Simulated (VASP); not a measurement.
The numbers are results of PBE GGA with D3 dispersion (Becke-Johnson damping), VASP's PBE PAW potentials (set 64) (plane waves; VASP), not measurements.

Input for VASP

### KPOINTS
```
Automatic mesh
0
Gamma
12 12 1
0 0 0
```

INCAR:
```
# general
SYSTEM =ZrSe2 monolayer
PREC   =Accurate
ENCUT  =400
LREAL  =.FALSE.
LASPH  =.TRUE.
ISYM   =0

# electronic loop
EDIFF  =1E-6
NELM   =100
ALGO   =Normal
LMAXMIX=4

# smearing
ISMEAR =0
SIGMA  =0.05

# functional
GGA    =PE
IVDW   =12

# ions
ISIF   =2

# output
LWAVE  =.FALSE.
LCHARG =.FALSE.
LORBIT =11
LVHAR  =.TRUE.

# other
LDIPOL =.TRUE.
IDIPOL =3
DIPOL  =0.5 0.5 0.5
EFIELD =-0.1
```

File KPOINTS_OPT:
```
k-points along high-symmetry lines
15
Line-mode
Reciprocal
  0.000000   0.000000   0.000000 ! GAMMA
  0.500000   0.000000   0.000000 ! M

  0.500000   0.000000   0.000000 ! M
  0.333333   0.333333   0.000000 ! K

  0.333333   0.333333   0.000000 ! K
  0.000000   0.000000   0.000000 ! GAMMA
```

### POSCAR
```
ZrSe2 monolayer
3.7623580
  0.9999999452   0.0000000000   0.0000000000
 -0.4999999726   0.8660254179   0.0000000000
  0.0000000000   0.0000000000   5.1056277406
Se Zr
2 1
Cartesian
  0.5000004726   0.2886748506   2.1304645766
 -0.0000005000   0.5773505673   2.9751631639
  0.0000000000   0.0000000000   2.5528138703
```

POTCAR, in this order: Se Zr_sv (PBE.64 set). Program: vasp_std.

Output of the run:

### OUTCAR
```
 ion  position               nearest neighbor table
   1  0.667  0.333  0.417-   3 2.69   3 2.69   3 2.69
   2  0.333  0.667  0.583-   3 2.69   3 2.69   3 2.69
   3  0.000  0.000  0.500-   1 2.69   2 2.69   1 2.69   2 2.69   1 2.69   2 2.69
 Subroutine IBZKPT returns following result:
 Found     74 irreducible k-points:

 Following reciprocal coordinates:
            Coordinates               Weight
  0.000000  0.000000  0.000000      1.000000
  0.083333  0.000000  0.000000      2.000000
  0.000000  0.083333  0.000000      2.000000
 -0.083333  0.083333  0.000000      2.000000
  0.166667  0.000000  0.000000      2.000000
  0.000000  0.166667  0.000000      2.000000
 -0.166667  0.166667  0.000000      2.000000
  0.250000  0.000000  0.000000      2.000000
  0.000000  0.250000  0.000000      2.000000
 -0.250000  0.250000  0.000000      2.000000
  0.333333  0.000000  0.000000      2.000000
  0.000000  0.333333  0.000000      2.000000
 -0.333333  0.333333  0.000000      2.000000
  0.416667 -0.000000  0.000000      2.000000
  0.000000  0.416667  0.000000      2.000000
 -0.416667  0.416667  0.000000      2.000000
  0.500000  0.000000  0.000000      1.000000
  0.000000  0.500000  0.000000      1.000000
  0.500000  0.500000  0.000000      1.000000
  0.083333  0.083333  0.000000      2.000000
 -0.083333  0.166667  0.000000      2.000000
 -0.166667  0.083333  0.000000      2.000000
  0.166667  0.083333  0.000000      2.000000
 -0.083333  0.250000  0.000000      2.000000
 -0.250000  0.166667  0.000000      2.000000
 -0.166667  0.250000  0.000000      2.000000
  0.083333  0.166667  0.000000      2.000000
  0.250000 -0.083333  0.000000      2.000000
  0.250000  0.083333  0.000000      2.000000
 -0.083333  0.333333  0.000000      2.000000
 -0.333333  0.250000  0.000000      2.000000
 -0.250000  0.333333  0.000000      2.000000
  0.083333  0.250000  0.000000      2.000000
  0.333333 -0.083333  0.000000      2.000000
  0.333333  0.083333  0.000000      2.000000
 -0.083333  0.416667  0.000000      2.000000
 -0.416667  0.333333  0.000000      2.000000
 -0.333333  0.416667  0.000000      2.000000
  0.083333  0.333333  0.000000      2.000000
  0.416667 -0.083333  0.000000      2.000000
   k-points           NKPTS =     74   k-points in BZ     NKDIM =     74   number of bands    NBANDS=     16
   number of dos      NEDOS =    301   number of ions     NIONS =      3
   total plane-waves  NPLWV =  98784
   dimension x,y,z NGX =    28 NGY =   28 NGZ =  126
   dimension x,y,z NGXF=    56 NGYF=   56 NGZF=  252
   ions per type =               2   1
   PREC   = accura    normal or accurate (medium, high low for compatibility)
   ISTART =      0    job   : 0-new  1-cont  2-samecut
   ICHARG =      2    charge: 1-file 2-atom 10-const
   ISPIN  =      1    spin polarized calculation?
   LNONCOLLINEAR =      F non collinear calculations
   LSORBIT =      F    spin-orbit coupling
   INIWAV =      1    electr: 0-lowe 1-rand  2-diag
   ENCUT  =  400.0 eV  29.40 Ry    5.42 a.u.   6.14  6.14 31.33*2*pi/ulx,y,z
   NELM   =    100;   NELMIN=  2; NELMDL= -5     # of ELM steps
   EDIFF  = 0.1E-05   stopping-criterion for ELM
   LREAL  =      F    real-space projection
   NLSPLINE    = F    spline interpolate recip. space projectors
   LMAXMIX     =    4 max onsite mixed and CHGCAR
   VOSKOWN=      0    Vosko Wilk Nusair interpolation
   EDIFFG = 0.1E-04   stopping-criterion for IOM
   NSW    =      0    number of steps for IOM
   NBLOCK =      1;   KBLOCK =      1    inner block; outer block
   IBRION =     -1    ionic relax: 0-MD 1-quasi-New 2-CG
   NFREE  =      0    steps in history (QN), initial steepest desc. (CG)
   ISIF   =      2    stress and relaxation
...
```

**OSZICAR**
```
       N       E                     dE             d eps       ncg     rms          rms(c)
DAV:   1     0.148643726830E+03    0.14864E+03   -0.96486E+03  3080   0.947E+02
DAV:   2    -0.531261292127E+01   -0.15396E+03   -0.15177E+03  3144   0.232E+02
DAV:   3    -0.208147535186E+02   -0.15502E+02   -0.15368E+02  4520   0.659E+01
DAV:   4    -0.212099807636E+02   -0.39523E+00   -0.39496E+00  3376   0.100E+01
DAV:   5    -0.212286457779E+02   -0.18665E-01   -0.18664E-01  4088   0.159E+00    0.137E+01
DAV:   6    -0.196592386835E+02    0.15694E+01   -0.75175E+00  2984   0.145E+01    0.562E+00
DAV:   7    -0.195911039834E+02    0.68135E-01   -0.58240E-01  3136   0.448E+00    0.210E+00
DAV:   8    -0.195900820344E+02    0.10219E-02   -0.85533E-02  3432   0.178E+00    0.529E-01
DAV:   9    -0.195888710147E+02    0.12110E-02   -0.90160E-03  3936   0.744E-01    0.211E-01
DAV:  10    -0.195880766600E+02    0.79435E-03   -0.11707E-03  3552   0.256E-01    0.679E-02
DAV:  11    -0.195878305438E+02    0.24612E-03   -0.15084E-04  3144   0.609E-02    0.308E-02
DAV:  12    -0.195876368187E+02    0.19373E-03   -0.39801E-04  3304   0.825E-02    0.222E-02
DAV:  13    -0.195878889686E+02   -0.25215E-03   -0.14093E-04  2984   0.553E-02    0.112E-02
DAV:  14    -0.195879714638E+02   -0.82495E-04   -0.16034E-05  3432   0.182E-02    0.796E-03
DAV:  15    -0.195880526531E+02   -0.81189E-04   -0.55035E-06  3008   0.115E-02    0.229E-03
DAV:  16    -0.195880714226E+02   -0.18770E-04   -0.59235E-06  2816   0.752E-03    0.297E-03
DAV:  17    -0.195880889032E+02   -0.17481E-04   -0.93791E-07  2560   0.418E-03    0.138E-03
DAV:  18    -0.195881135406E+02   -0.24637E-04   -0.13523E-06  2152   0.355E-03    0.866E-04
DAV:  19    -0.195881250102E+02   -0.11470E-04   -0.45043E-07  2392   0.202E-03    0.585E-04
DAV:  20    -0.195881359686E+02   -0.10958E-04   -0.72185E-07  2280   0.216E-03    0.355E-04
DAV:  21    -0.195881371941E+02   -0.12254E-05   -0.35697E-08  2176   0.701E-04    0.173E-04
DAV:  22    -0.195881387143E+02   -0.15202E-05   -0.98434E-08  2232   0.785E-04    0.896E-05
DAV:  23    -0.195881388108E+02   -0.96573E-07   -0.49726E-09  1736   0.250E-04
   1 F= -.20405508E+02 E0= -.20405508E+02  d E =-.558316E-10
       N       E                     dE             ncg
```

OUTCAR:
```
------------------------ aborting loop because EDIFF is reached ----------------------------------------
 Edisp (eV)   -0.81737
  FORCE on cell =-STRESS in cart. coord.  units (eV):
  Direction    XX          YY          ZZ          XY          YZ          ZX
  --------------------------------------------------------------------------------------
  Total      -0.09236    -0.09238     0.05065    -0.00001    -0.00002     0.00003
  in kB      -0.62841    -0.62853     0.34460    -0.00008    -0.00014     0.00024
  external pressure =       -0.30 kB  Pullay stress =        0.00 kB
  volume of cell :      235.48
      direct lattice vectors                 reciprocal lattice vectors
     3.762357794  0.000000000  0.000000000     0.265790777  0.153454366  0.000000000
    -1.881178897  3.258297659  0.000000000     0.000000000  0.306908731  0.000000000
     0.000000000  0.000000000 19.209199375     0.000000000  0.000000000  0.052058390
  FREE ENERGIE OF THE ION-ELECTRON SYSTEM (eV)
  ---------------------------------------------------
  free  energy   TOTEN  =       -20.4055077549 eV

  energy  without entropy=      -20.4055077549  energy(sigma->0) =      -20.40550775

 total charge

# of ion       s       p       d       tot
------------------------------------------
    1        1.462   2.405   0.027   3.894
    2        1.463   2.401   0.027   3.891
    3        2.169   6.010   1.458   9.637
--------------------------------------------------
tot          5.094  10.816   1.512  17.422
```
(Selected blocks of OUTCAR.)

**OUTCAR**
```
 val. band max:       -2.3364288138   @ k =   0.0000   0.0000   0.0000

 cond. band min:      -1.9281227770   @ k =   0.5000   0.5000   0.0000


 Fermi energy:        -2.1345370962

 k-point     1 :       0.0000    0.0000    0.0000
  band No.  band energies     occupation
      1     -51.7786      2.00000
      2     -29.8250      2.00000
      3     -29.7114      2.00000
      4     -29.7114      2.00000
      5     -15.3533      2.00000
      6     -14.4648      2.00000
      7      -6.4720      2.00000
      8      -4.8500      2.00000
      9      -4.8500      2.00000
     10      -3.5561      2.00000
     11      -2.3364      2.00000
     12      -2.3364      2.00000
     13      -1.2313      0.00000
     14      -1.2313      0.00000
     15      -0.6880      0.00000
     16       2.1187      0.00000

 k-point     2 :       0.0833    0.0000    0.0000
  band No.  band energies     occupation
      1     -51.7777      2.00000
      2     -29.8219      2.00000
      3     -29.7248      2.00000
      4     -29.7143      2.00000
      5     -15.2906      2.00000
      6     -14.4616      2.00000
      7      -6.3827      2.00000
      8      -5.0701      2.00000
      9      -4.8158      2.00000
     10      -3.3559      2.00000
     11      -2.9327      2.00000
     12      -2.6001      2.00000
     13      -1.1602      0.00000
     14      -0.9440      0.00000
     15      -0.5216      0.00000
     16       1.7058      0.00000

 k-point     3 :       0.0000    0.0833    0.0000
  band No.  band energies     occupation
      1     -51.7777      2.00000
      2     -29.8219      2.00000
      3     -29.7248      2.00000
      4     -29.7143      2.00000
      5     -15.2906      2.00000
      6     -14.4616      2.00000
      7      -6.3827      2.00000
      8      -5.0701      2.00000
      9      -4.8158      2.00000
     10      -3.3559      2.00000
     11      -2.9327      2.00000
     12      -2.6001      2.00000
     13      -1.1602      0.00000
...
```

The cell holds a wide vacuum, so values per volume refer to the whole cell. The sign of EFIELD follows VASP, where electrons move along the field's direction.

The cell is a sheet with vacuum, built from a generated structure.
